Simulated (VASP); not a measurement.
OSZICAR of a VASP run on CdS:

**OSZICAR**
```
       N       E                     dE             d eps       ncg     rms          rms(c)
DAV:   1    -0.395875565603E+02   -0.39588E+02   -0.62182E-05  1464   0.427E-02    0.135E-02
DAV:   2    -0.395875510890E+02    0.54713E-05   -0.26922E-05  1320   0.350E-02    0.941E-03
DAV:   3    -0.395875503140E+02    0.77503E-06   -0.62882E-06  1088   0.773E-03    0.634E-03
DAV:   4    -0.395875503779E+02   -0.63901E-07   -0.10674E-06   744   0.458E-03
   1 F= -.39587550E+02 E0= -.39587550E+02  d E =-.479416E-15
```

Q: Which electronic solver shows in the log?

A: It is blocked Davidson (ALGO = Normal, or the opening steps of other solvers). The INCAR had ALGO = Normal.

Q: Can the final energy be trusted as converged?

A: The calculation finished and met its thresholds. It stopped with EDIFF = 1E-6, NELM = 100 (PBEsol GGA, plane waves, VASP's PBE PAW potentials (set 64)).

The cell is a thin slab with vacuum, built from CdS (zinc blende, a metastable form; wurtzite is the usual one): (110) face.
